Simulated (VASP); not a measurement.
Input of a VASP 6.6.1 run:

Contents of INCAR:

```
PREC = Accurate
ENCUT = 520
EDIFF = 1E-6
ISMEAR = -1
SIGMA = 0.05
LREAL = F
LASPH = T
NELM = 100
ALGO = Normal
ISIF = 2
LWAVE = F
LCHARG = F
GGA = PE
NBANDS = 40
```

Contents of KPOINTS:

```
regular mesh
0
Gamma
  3 3 3
```

POSCAR

```
K2OsCl4O
1.0
   -3.4101610000      3.4692450000      4.4648480000
    3.4818250000     -3.3563480000      4.4319100000
    3.4808770000      3.4270630000     -4.3746670000
K Os O Cl
2 1 1 4
Direct
    0.7383857790      0.2338343581      0.4533906463
    0.2832689734      0.7034638201      0.5008171475
    0.9992048557      0.0103634499      1.0021335747
    0.1782946097      0.2024040696     -0.0046463076
    0.2084551177      0.2152565075      0.4714786025
    0.2014115857      0.7352449003     -0.0033402905
    0.7655587264      0.7688342426      0.5152141903
    0.6733684975      0.2796079809      0.9630679081
```

Potentials or basis: VASP PAW PBE potentials, release 64 (K_sv, Os, O, Cl).

Command:

```console
$ cat potpaw_PBE.64/K_sv/POTCAR potpaw_PBE.64/Os/POTCAR potpaw_PBE.64/O/POTCAR potpaw_PBE.64/Cl/POTCAR > POTCAR
$ mpirun -np 1 vasp_std > vasp.out
```

(1) Estimate the largest force.

(2) Estimate the pressure.

Results:

(1) 4.888 eV/Å.

(2) 2.2 GPa.

Caveat: the k mesh is coarse (spacing up to 0.42 Å⁻¹), so the values aren't converged.

The PBE single point behind this (8 atoms in its input) took 2.3 min of wall time on one MPI rank of AMD EPYC 9R45 (Zen 5). The host was shared with other jobs.
